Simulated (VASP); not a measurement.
A convergence study with VASP on Hf (space group no. 194 when undisturbed): a few settings are varied, all else stays as given below, so the limit is that of these other settings. One atom is moved off its site, so that forces are finite.

```
CELL_PARAMETERS angstrom
      1.60298    -2.77643     0.00000
      1.60298     2.77643     0.00000
      0.00000     0.00000     5.07525
ATOMIC_POSITIONS crystal
  Hf 0.33333 0.66667 0.25985
  Hf 0.66667 0.33333 0.75000
```

These are PBE GGA, VASP's PBE PAW potentials (set 64) (plane waves; VASP) values and carry that method's errors. The last row used: 300 eV cut-off, 12×12×7 Γ-centred mesh, Fermi-Dirac smearing of 0.10 eV, potentials Hf_pv.

```csv
setting,E (eV/atom),pressure (GPa),largest force (eV/Å),irreducible k-points
NBANDS = 10,-9.8562,-1.32,0.215,112
NBANDS = 11,-9.9144,-1.08,0.164,112
NBANDS = 12,-9.9185,-0.86,0.168,112
NBANDS = 13,-9.9185,-0.86,0.168,112
NBANDS = 14,-9.9185,-0.86,0.168,112
NBANDS = 16,-9.9185,-0.86,0.168,112
NBANDS = 20,-9.9185,-0.86,0.168,112
NBANDS = 26,-9.9185,-0.86,0.168,112
NBANDS = 42,-9.9185,-0.86,0.168,112
```

VASP warned of too few bands at NBANDS = 10; NBANDS = 11; NBANDS = 12.

Left out are rungs that failed or repeat a setting and relaxations that didn't move; long series are thinned to 24 rows.

The structure is a typed Hf crystal (space group no. 194). The cell was not relaxed at this level, it is distorted from the ideal structure. At NBANDS = 10 to 12 VASP warned that the highest band is occupied; from 13 up it did not.
